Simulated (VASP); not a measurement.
# HW2CS4 in VASP: notebook

One slab, HW2CS4, is run at these levels: PBE; tasks: single point.

Everything below comes from runs of VASP 6.6.1. Logs are shortened: lines on timing, memory, paths and dates and some standing lists are left out, and cuts for length are marked.

### Step 1. Starting point

The cell holds a slab with vacuum, 16 atoms: a = 6.360 Å, b = 6.360 Å, c = 14.150 Å, α = 90.00°, β = 90.00°, γ = 120.00°.

The cell was built by a generator and needn't be a form met in nature.

### Step 2. Single point, PBE

Input file INCAR:

```
PREC = Accurate
ENCUT = 520
EDIFF = 1E-6
ISMEAR = 0
SIGMA = 0.05
LREAL = Auto
LASPH = T
NELM = 100
ALGO = Fast
ISIF = 2
LWAVE = F
LCHARG = F
GGA = PE
NBANDS = 71
```

Input file KPOINTS:

```
regular mesh
0
Gamma
  2 2 1
```

Input file POSCAR:

```
HW2CS4
1.0
    6.3600000000      0.0000000000      0.0000000000
   -3.1800000000      5.5079220000      0.0000000000
    0.0000000000      0.0000000000     14.1500000000
W S C H
4 8 2 2
Direct
   -0.0281512368     -0.0094632407      0.1305267282
   -0.0281364422      0.4906727539      0.1305440753
    0.4718355491     -0.0094171015      0.1306186034
    0.4718978445      0.4906306938      0.1305941660
    0.3051109661      0.1572385656      0.2415707700
    0.3052632292      0.1572837532      0.0195746374
    0.3051306909      0.6572246363      0.2415948447
    0.3052518483      0.6573251575      0.0195784343
    0.8053077565      0.1573244232      0.2415649569
    0.8051276272      0.1572530947      0.0195815963
    0.8052323226      0.6572989078      0.2415941302
    0.8051381501      0.6572357130      0.0195297505
    0.5583552786      0.5040610672      0.5645094285
    0.3694288354      0.4101270108      0.5213248794
    0.7259279102      0.5873165698      0.6028804617
    0.2018990702      0.3269191956      0.4829283371
```

Potentials or basis: VASP PAW PBE potentials, release 64 (W_sv, S, C, H).

Launch:

```bash
$ cat potpaw_PBE.64/W_sv/POTCAR potpaw_PBE.64/S/POTCAR potpaw_PBE.64/C/POTCAR potpaw_PBE.64/H/POTCAR > POTCAR
$ mpirun -np 1 vasp_std > vasp.out
```

OUTCAR:

```text
PREC = Accurate
   ENCUT = 520
   EDIFF = 1E-6
   ISMEAR = 0
   LREAL = Auto
   LASPH = T
   NELM = 100
   ISIF = 2
   GGA = PE

 ion  position               nearest neighbor table
   1  0.972  0.991  0.131-  12 2.42   6 2.42  10 2.42   5 2.42  11 2.42   9 2.42   2 3.18   4 3.18
                             3 3.18   3 3.18   4 3.18   2 3.18
   2  0.972  0.491  0.131-   8 2.42  12 2.42  10 2.42  11 2.42   7 2.42   9 2.42   1 3.18   3 3.18
                             4 3.18   4 3.18   3 3.18   1 3.18
   3  0.472  0.991  0.131-   5 2.42   7 2.42   8 2.42   9 2.42   6 2.42  10 2.42   2 3.18   1 3.18
                             4 3.18   4 3.18   1 3.18   2 3.18
   4  0.472  0.491  0.131-  11 2.42   5 2.42   7 2.42   8 2.42  12 2.42   6 2.42   1 3.18   2 3.18
                             3 3.18   3 3.18   2 3.18   1 3.18
   5  0.305  0.157  0.242-   3 2.42   4 2.42   1 2.42
   6  0.305  0.157  0.020-   1 2.42   3 2.42   4 2.42
   7  0.305  0.657  0.242-   3 2.42   4 2.42   2 2.42
   8  0.305  0.657  0.020-   2 2.42   3 2.42   4 2.42
   9  0.805  0.157  0.242-   3 2.42   2 2.42   1 2.42
  10  0.805  0.157  0.020-   1 2.42   2 2.42   3 2.42
  11  0.805  0.657  0.242-   4 2.42   2 2.42   1 2.42
  12  0.805  0.657  0.020-   1 2.42   2 2.42   4 2.42
  13  0.558  0.504  0.565-  15 1.07  14 1.21
  14  0.369  0.410  0.521-  16 1.07  13 1.21
  15  0.726  0.587  0.603-  13 1.07
  16  0.202  0.327  0.483-  14 1.07

  LATTYP: Found a hexagonal cell.
 ALAT       =     6.3600000000
 C/A-ratio  =     2.2248427673

  Lattice vectors:

 A1 = (   6.3600000000,   0.0000000000,   0.0000000000)
 A2 = (  -3.1800000000,   5.5079220000,   0.0000000000)
 A3 = (   0.0000000000,   0.0000000000,  14.1500000000)

Analysis of symmetry for initial positions (statically):
=====================================================================
 Subroutine PRICEL returns:
 Original cell was already a primitive cell.

 Routine SETGRP: Setting up the symmetry group for a
 hexagonal supercell.

 Subroutine GETGRP returns: Found  1 space group operations
 (whereof  1 operations were pure point group operations)
 out of a pool of 24 trial point group operations.

The static configuration has the point symmetry C_1 .

Analysis of symmetry for dynamics (positions and initial velocities):
=====================================================================
 Subroutine PRICEL returns:
 Original cell was already a primitive cell.

 Routine SETGRP: Setting up the symmetry group for a
 hexagonal supercell.

 Subroutine GETGRP returns: Found  1 space group operations
 (whereof  1 operations were pure point group operations)
 out of a pool of 24 trial point group operations.

The dynamic configuration has the point symmetry C_1 .

 Subroutine INISYM returns: Found  1 space group operations
 (whereof  1 operations are pure point group operations),
 and found     1 'primitive' translations

----------------------------------------------------------------------------------------

                                     Primitive cell

  volume of cell :     495.6799

  direct lattice vectors                    reciprocal lattice vectors
     6.360000000  0.000000000  0.000000000     0.157232704  0.090778337  0.000000000
    -3.180000000  5.507922000  0.000000000     0.000000000  0.181556674  0.000000000
     0.000000000  0.000000000 14.150000000     0.000000000  0.000000000  0.070671378

  length of vectors
     6.360000000  6.360000374 14.150000000     0.181556685  0.181556674  0.070671378

  position of ions in fractional coordinates (direct lattice)
     0.971848763  0.990536759  0.130526728
     0.971863558  0.490672754  0.130544075
     0.471835549  0.990582899  0.130618603
     0.471897844  0.490630694  0.130594166
     0.305110966  0.157238566  0.241570770
     0.305263229  0.157283753  0.019574637
[... 8 lines left out ...]
     0.725927910  0.587316570  0.602880462
     0.201899070  0.326919196  0.482928337

  ion indices of the primitive-cell ions
   primitive index   ion index
                 1           1
                 2           2
                 3           3
                 4           4
                 5           5
                 6           6
[... 8 lines left out ...]
                15          15
                16          16

----------------------------------------------------------------------------------------

 KPOINTS: regular mesh

Automatic generation of k-mesh.
 Grid dimensions read from file:
 generate k-points for:    2    2    1

 Generating k-lattice:

  Cartesian coordinates                     Fractional coordinates (reciprocal lattice)
     0.078616352  0.045389169  0.000000000     0.500000000  0.000000000  0.000000000
     0.000000000  0.090778337  0.000000000     0.000000000  0.500000000  0.000000000
     0.000000000  0.000000000  0.070671378     0.000000000  0.000000000  1.000000000

  Length of vectors
     0.090778342  0.090778337  0.070671378

  Shift w.r.t. Gamma in fractional coordinates (k-lattice)
     0.000000000  0.000000000  0.000000000

 Subroutine IBZKPT returns following result:
 ===========================================

 Found      4 irreducible k-points:

 Following reciprocal coordinates:
            Coordinates               Weight
  0.000000  0.000000  0.000000      1.000000
  0.500000 -0.000000  0.000000      1.000000
  0.000000  0.500000  0.000000      1.000000
  0.500000  0.500000  0.000000      1.000000
   k-points           NKPTS =      4   k-points in BZ     NKDIM =      4   number of bands    NBANDS=     71
   number of dos      NEDOS =    301   number of ions     NIONS =     16
   total plane-waves  NPLWV = 248832
   dimension x,y,z NGX =    48 NGY =   48 NGZ =  108
   dimension x,y,z NGXF=    96 NGYF=   96 NGZF=  216
   ions per type =               4   8   2   2
   NGX,Y,Z   is equivalent  to a cutoff of  12.55, 12.55, 12.69 a.u.
   NGXF,Y,Z  is equivalent  to a cutoff of  25.09, 25.09, 25.38 a.u.
 SYSTEM =  unknown system
   PREC   = accura    normal or accurate (medium, high low for compatibility)
   ISTART =      0    job   : 0-new  1-cont  2-samecut
   ICHARG =      2    charge: 1-file 2-atom 10-const
   ISPIN  =      1    spin polarized calculation?
   LNONCOLLINEAR =      F non collinear calculations
   LSORBIT =      F    spin-orbit coupling
   LASPH  =      T    aspherical Exc in radial PAW
   ENCUT  =  520.0 eV  38.22 Ry    6.18 a.u.  11.83 11.83 26.31*2*pi/ulx,y,z
   NELM   =    100;   NELMIN=  2; NELMDL= -5     # of ELM steps
   EDIFF  = 0.1E-05   stopping-criterion for ELM
   LREAL  =      T    real-space projection
   EDIFFG = 0.1E-04   stopping-criterion for IOM
   NSW    =      0    number of steps for IOM
   IBRION =     -1    ionic relax: 0-MD 1-quasi-New 2-CG
   NFREE  =      0    steps in history (QN), initial steepest desc. (CG)
   ISIF   =      2    stress and relaxation
   ISYM   =      2    0-nonsym 1-usesym 2-fastsym
   POTIM  = 0.5000    time-step for ionic-motion
   TEBEG  =    0.0;   TEEND  =   0.0 temperature during run
   PSTRESS=    0.0 pullay stress
   NELECT =     114.0000    total number of electrons
   NUPDOWN=      -1.0000    fix difference up-down
   EMIN   =  10.00;   EMAX   =-10.00  energy-range for DOS
   EFERMI =   0.00;   METHOD = LEGACY
   ISMEAR =     0;   SIGMA  =   0.05  broadening in eV -4-tet -1-fermi 0-gaus
   EFERMI_NEDOS =   21; number of points for ismear=-14 and -15
   IALGO  =     68    algorithm
   IMIX   =      4    mixing-type and parameters
     AMIX     =   0.40;   BMIX     =  1.00
     AMIX_MAG =   1.60;   BMIX_MAG =  1.00
  volume/ion in A,a.u.               =      30.98       209.06
  Fermi-wavevector in a.u.,A,eV,Ry     =   1.003019  1.895432 13.688113  1.006048
  Thomas-Fermi vector in A             =   2.135544
   LORBIT       =      0    0 simple, 1 ext, 2 COOP (PROOUT), +10 PAW based schemes
   GGA     = PE    functional components
   LHFCALC =     F    Hartree Fock is set to
   AEXX    =    0.0000 exact exchange contribution
   IVDW    =     0    specifies the selected vdW correction
   LEPSILON=     F    determine dielectric tensor
   LRPA    =     F    only Hartree local field effects (RPA)
 non-spin polarized calculation
 RMM-DIIS sequential band-by-band and
 Gauss-broadening in eV      SIGMA  =   0.05
  energy-cutoff  :      520.00
  volume of cell :      495.68
 maximum number of plane-waves:     13368
 NGX is ok and might be reduce to    48
   NGX = 23   NGY = 23   NGZ = 53

 number of electron     114.0000002 magnetization

 Free energy of the ion-electron system (eV)
  ---------------------------------------------------
  ext. energy  EPLUGINS =         0.00000000
  ---------------------------------------------------
  free energy    TOTEN  =      -117.89871038 eV

  energy without entropy =     -117.89871038  energy(sigma->0) =     -117.89871038

 E-fermi :   0.4699     XC(G=0):  -6.3833

 val. band max:        0.0162720753   @ k =   0.0000   0.0000   0.0000
 cond. band min:       2.3734166149   @ k =   0.5000  -0.0000   0.0000
 fundamental gap:      2.3571445397
 Fermi energy:         0.4698559042

 k-point     1 :       0.0000    0.0000    0.0000
  band No.  band energies     occupation
      1     -73.9410      2.00000
      2     -73.9258      2.00000
      3     -73.9233      2.00000
      4     -73.9227      2.00000
      5     -38.3582      2.00000
      6     -38.3580      2.00000
[... 61 lines left out ...]
     68       4.1201      0.00000
     69       4.1301      0.00000

 k-point     2 :       0.5000   -0.0000    0.0000
  band No.  band energies     occupation
      1     -73.9340      2.00000
      2     -73.9311      2.00000
      3     -73.9250      2.00000
      4     -73.9227      2.00000
      5     -38.2975      2.00000
      6     -38.2952      2.00000
[... 61 lines left out ...]
     68       3.4943      0.00000
     69       3.5296      0.00000

 k-point     3 :       0.0000    0.5000    0.0000
  band No.  band energies     occupation
      1     -73.9337      2.00000
      2     -73.9317      2.00000
      3     -73.9242      2.00000
      4     -73.9233      2.00000
      5     -38.2972      2.00000
      6     -38.2956      2.00000
[... 61 lines left out ...]
     68       3.4973      0.00000
     69       3.5228      0.00000

 k-point     4 :       0.5000    0.5000    0.0000
  band No.  band energies     occupation
      1     -73.9338      2.00000
      2     -73.9316      2.00000
      3     -73.9244      2.00000
      4     -73.9231      2.00000
      5     -38.2973      2.00000
      6     -38.2954      2.00000
[... 61 lines left out ...]
     68       3.4962      0.00000
     69       3.5111      0.00000
 [bands above 69 left out]

------------------------ aborting loop because EDIFF is reached ----------------------------------------

  FORCE on cell =-STRESS in cart. coord.  units (eV):
  Direction    XX          YY          ZZ          XY          YZ          ZX
  --------------------------------------------------------------------------------------
  -------------------------------------------------------------------------------------
  Total        0.7125371      0.7292300     -0.1036496     -0.0081919      0.0184063      0.0270788
  in kB        2.3031207      2.3570770     -0.3350246     -0.0264784      0.0594945      0.0875264
  external PRESSURE =       1.4417244 kB  Pullay stress =       0.0000000 kB

 VOLUME and BASIS-vectors are now :
 -----------------------------------------------------------------------------
  energy-cutoff  :      520.00
  volume of cell :      495.68
      direct lattice vectors                 reciprocal lattice vectors
     6.360000000  0.000000000  0.000000000     0.157232704  0.090778337  0.000000000
    -3.180000000  5.507922000  0.000000000     0.000000000  0.181556674  0.000000000
     0.000000000  0.000000000 14.150000000     0.000000000  0.000000000  0.070671378

 POSITION                                       TOTAL-FORCE (eV/Angst)
 -----------------------------------------------------------------------------------
      3.03105      5.45580      1.84695         0.000729      0.000647     -0.000069
      4.62071      2.70259      1.84720         0.000792      0.000711     -0.000258
     -0.14918      5.45605      1.84825         0.000998      0.000647     -0.001181
      1.44106      2.70236      1.84791         0.000552      0.000272     -0.000489
      1.44049      0.86606      3.41823        -0.000703     -0.000437      0.003368
      1.44131      0.86631      0.27698        -0.000896     -0.000485     -0.003051
[... 8 lines left out ...]
      2.74923      3.23489      8.53076        -0.012305     -0.006847     -0.009005
      0.24448      1.80065      6.83344         0.012380      0.006061      0.008295
 -----------------------------------------------------------------------------------
    total drift:                               -0.012020     -0.005067      0.008185

  FREE ENERGIE OF THE ION-ELECTRON SYSTEM (eV)
  ---------------------------------------------------
  free  energy   TOTEN  =      -117.8987103818 eV

  energy  without entropy=     -117.8987103818  energy(sigma->0) =     -117.89871038
```

It took 7.3 min on 1 thread of AMD EPYC 7R13 (Zen 3), shared host; peak memory 0.55 GiB.

Results:

* Free energy: -117.8987 eV
* Largest force: 0.111 eV/Å
* Band gap on the k mesh: 2.36 eV, indirect (least direct gap 2.89 eV)

Forces on the atoms (eV/Å):
```
W    0.001  0.001  0.000
W    0.001  0.001  0.000
W    0.001  0.001 -0.001
W    0.001  0.000  0.000
S   -0.001  0.000  0.003
S   -0.001  0.000 -0.003
S   -0.001  0.000  0.003
S   -0.001  0.000 -0.003
S   -0.002 -0.001  0.004
S   -0.001  0.000 -0.003
S   -0.001 -0.001  0.003
S   -0.001  0.000 -0.003
C    0.084  0.046  0.054
C   -0.080 -0.044 -0.053
H   -0.012 -0.007 -0.009
H    0.012  0.006  0.008
```

Caveat: the k mesh is coarse (spacing up to 0.57 Å⁻¹), so the values aren't converged; the standard files for N, O and F lose accuracy on very short bonds; spin-orbit coupling is left out, which moves the levels of the heavy elements.

### Step 3. Single point, PBE

Input file INCAR:

```
SYSTEM = HW2CS4
ALGO = Fast
EDIFF = 1E-6
ENCUT = 520
GGA = PE
ISIF = 2
ISMEAR = 0
LASPH = .True.
LCHARG = .False.
LREAL = Auto
LWAVE = .False.
NBANDS = 71
NELM = 100
PREC = Accurate
SIGMA = 0.05
```

Input file KPOINTS:

```
k-points
0
Gamma
  2 2 1
  0 0 0
```

Input file POSCAR:

```
HW2CS4
1.0
    6.3600000000      0.0000000000      0.0000000000
   -3.1800000000      5.5079220000      0.0000000000
    0.0000000000      0.0000000000     14.1500000000
W S C H
4 8 2 2
Direct
   -0.0281512934     -0.0094632785      0.1305267138
   -0.0281364450      0.4906727074      0.1305440989
    0.4718354436     -0.0094171631      0.1306185866
    0.4718979311      0.4906307678      0.1305942049
    0.3051109717      0.1572386101      0.2415707420
    0.3052632925      0.1572838177      0.0195746290
    0.3051307114      0.6572246303      0.2415948410
    0.3052519145      0.6573252127      0.0195784452
    0.8053078407      0.1573244864      0.2415649470
    0.8051276680      0.1572531347      0.0195816254
    0.8052323051      0.6572988869      0.2415941343
    0.8051381356      0.6572357052      0.0195297527
    0.5583552154      0.5040610597      0.5645093993
    0.3694289518      0.4101270860      0.5213248763
    0.7259279521      0.5873165960      0.6028804947
    0.2018990242      0.3269191176      0.4829283392
```

Potentials or basis: VASP PAW PBE potentials, release 64 (W_sv, S, C, H).

Launch:

```bash
$ cat potpaw_PBE.64/W_sv/POTCAR potpaw_PBE.64/S/POTCAR potpaw_PBE.64/C/POTCAR potpaw_PBE.64/H/POTCAR > POTCAR
$ mpirun -np 1 vasp_std > vasp.out
```

It took 6.9 min on 1 thread of AMD EPYC 7R13 (Zen 3), shared host; peak memory 0.54 GiB.

It converged, with:

- Free energy: -117.8987 eV
- Largest force: 0.111 eV/Å
- Band gap on the k mesh: 2.36 eV, indirect (least direct gap 2.89 eV)

Forces on the atoms (eV/Å):
```
W    0.001  0.001  0.000
W    0.001  0.001  0.000
W    0.001  0.001 -0.001
W    0.001  0.000 -0.001
S   -0.001  0.000  0.003
S   -0.001  0.000 -0.003
S   -0.001  0.000  0.003
S   -0.001  0.000 -0.003
S   -0.002 -0.001  0.004
S   -0.001  0.000 -0.003
S   -0.001 -0.001  0.003
S   -0.001  0.000 -0.003
C    0.084  0.046  0.055
C   -0.080 -0.044 -0.053
H   -0.012 -0.007 -0.009
H    0.012  0.006  0.008
```

Levels at points of the mesh, in eV from the valence-band top:
```csv
k point,band 53,band 54,band 55,band 56,band 57,band 58,band 59,band 60,band 61,band 62
"(0.00, 0.00, 0.00)",-1.21,-0.87,-0.87,-0.87,0.00,2.93,2.94,2.95,2.95,3.03
"(0.50, 0.00, 0.00)",-1.49,-0.80,-0.80,-0.53,-0.53,2.36,2.37,2.50,2.50,2.61
"(0.00, 0.50, 0.00)",-1.48,-0.81,-0.80,-0.53,-0.53,2.37,2.37,2.49,2.50,2.61
"(0.50, 0.50, 0.00)",-1.48,-0.81,-0.80,-0.53,-0.53,2.37,2.37,2.49,2.50,2.61
```

Caveat: the k mesh is coarse (spacing up to 0.57 Å⁻¹), so the values aren't converged; the standard files for N, O and F lose accuracy on very short bonds; spin-orbit coupling is left out, which moves the levels of the heavy elements. Expect the measured gap to be larger: semilocal functionals such as PBE lack the derivative discontinuity.

(Continued in part 2 of 3.)
